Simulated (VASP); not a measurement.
Calculation: PBE GGA, VASP's PBE PAW potentials (set 64) (plane waves; VASP).

VASP input:

### INCAR
```
ALGO = Normal
EDIFF = 1E-6
ENCUT = 520
GGA = PE
ISIF = 2
ISMEAR = 1
LASPH = T
LCHARG = F
LMAXMIX = 6
LREAL = F
LWAVE = F
NELM = 100
PREC = Accurate
SIGMA = 0.1
SYSTEM = La(AgGe)2
```

**POSCAR**
```
La(AgGe)2
1
   -2.1832550000     2.1832550000     5.4840000000
    2.1832550000    -2.1832550000     5.4840000000
    2.1832550000     2.1832550000    -5.4840000000
La Ag Ge
1 2 2
Direct
  0.0000000000   0.0000000000   0.0000000000
  0.7500000000   0.2500000000   0.5000000000
  0.2500000000   0.7500000000   0.5000000000
  0.3881400000   0.3881400000   0.0000000000
  0.6118600000   0.6118600000   0.0000000000
```

**KPOINTS**
```
Automatic mesh
0
Gamma
9 9 9
0 0 0
```

POTCAR, in this order: La Ag Ge (PBE.64 set). Program: vasp_std.

The run wrote:

File OSZICAR:
```
       N       E                     dE             d eps       ncg     rms          rms(c)
DAV:   1     0.323126942156E+03    0.32313E+03   -0.16758E+04  3608   0.217E+03
DAV:   2     0.415244075248E+02   -0.28160E+03   -0.27543E+03  4208   0.355E+02
DAV:   3    -0.174719143178E+02   -0.58996E+02   -0.58203E+02  5912   0.139E+02
DAV:   4    -0.235263088447E+02   -0.60544E+01   -0.59002E+01  6032   0.483E+01
DAV:   5    -0.238019333975E+02   -0.27562E+00   -0.27530E+00  5360   0.927E+00    0.101E+01
DAV:   6    -0.218438575992E+02    0.19581E+01   -0.24995E+01  5456   0.424E+01    0.910E+00
DAV:   7    -0.217511776837E+02    0.92680E-01   -0.26836E+00  5880   0.158E+01    0.426E+00
DAV:   8    -0.217273736921E+02    0.23804E-01   -0.54300E-01  5328   0.553E+00    0.953E-01
DAV:   9    -0.217138161304E+02    0.13558E-01   -0.92005E-02  5840   0.287E+00    0.286E-01
DAV:  10    -0.217135873476E+02    0.22878E-03   -0.75413E-03  5304   0.615E-01    0.115E-01
DAV:  11    -0.217136704418E+02   -0.83094E-04   -0.98279E-04  5768   0.271E-01    0.596E-02
DAV:  12    -0.217136540169E+02    0.16425E-04   -0.79135E-05  5672   0.817E-02    0.156E-02
DAV:  13    -0.217136521288E+02    0.18881E-05   -0.29895E-05  5544   0.448E-02    0.467E-03
DAV:  14    -0.217136516625E+02    0.46627E-06   -0.23422E-06  3864   0.129E-02
   1 F= -.21713652E+02 E0= -.21713497E+02  d E =-.462949E-03
```

OUTCAR:
```
------------------------ aborting loop because EDIFF is reached ----------------------------------------
  FORCE on cell =-STRESS in cart. coord.  units (eV):
  Direction    XX          YY          ZZ          XY          YZ          ZX
  --------------------------------------------------------------------------------------
  Total        0.9269948      0.9269948      1.4806632      0.0000000      0.0000000      0.0000000
  in kB       14.2043557     14.2043557     22.6882232      0.0000000      0.0000000      0.0000000
  external PRESSURE =      17.0323115 kB  Pullay stress =       0.0000000 kB
  volume of cell :      104.56
      direct lattice vectors                 reciprocal lattice vectors
    -2.183255000  2.183255000  5.484000000     0.000000000  0.229015850  0.091174325
     2.183255000 -2.183255000  5.484000000     0.229015850  0.000000000  0.091174325
     2.183255000  2.183255000 -5.484000000     0.229015850  0.229015850  0.000000000
 POSITION                                       TOTAL-FORCE (eV/Angst)
 -----------------------------------------------------------------------------------
      0.00000      0.00000      0.00000        -0.000000     -0.000000      0.000000
      0.00000      2.18325      2.74200        -0.000000     -0.000000     -0.000000
      2.18325      0.00000      2.74200        -0.000000     -0.000000     -0.000000
      0.00000      0.00000      4.25712         0.000000      0.000000     -0.103646
      0.00000      0.00000      6.71088         0.000000      0.000000      0.103646
 -----------------------------------------------------------------------------------
    total drift:                                0.000000     -0.000000      0.000000
  FREE ENERGIE OF THE ION-ELECTRON SYSTEM (eV)
  ---------------------------------------------------
  free  energy   TOTEN  =       -21.7136516625 eV

  energy  without entropy=      -21.7131887136  energy(sigma->0) =      -21.71349735
```
(Selected blocks of OUTCAR.)

The structure comes from a computed database's Ag2LaGe2 entry (I4/mmm); how it stands against other phases isn't given here. The cell was not relaxed at this level. The run is one of a series of settings (ENCUT = 520, POTCAR La Ag Ge (PBE.64 set) against the base run), some of them coarse on purpose. The electron count is odd and the run is not spin-polarised, which forces a metal.
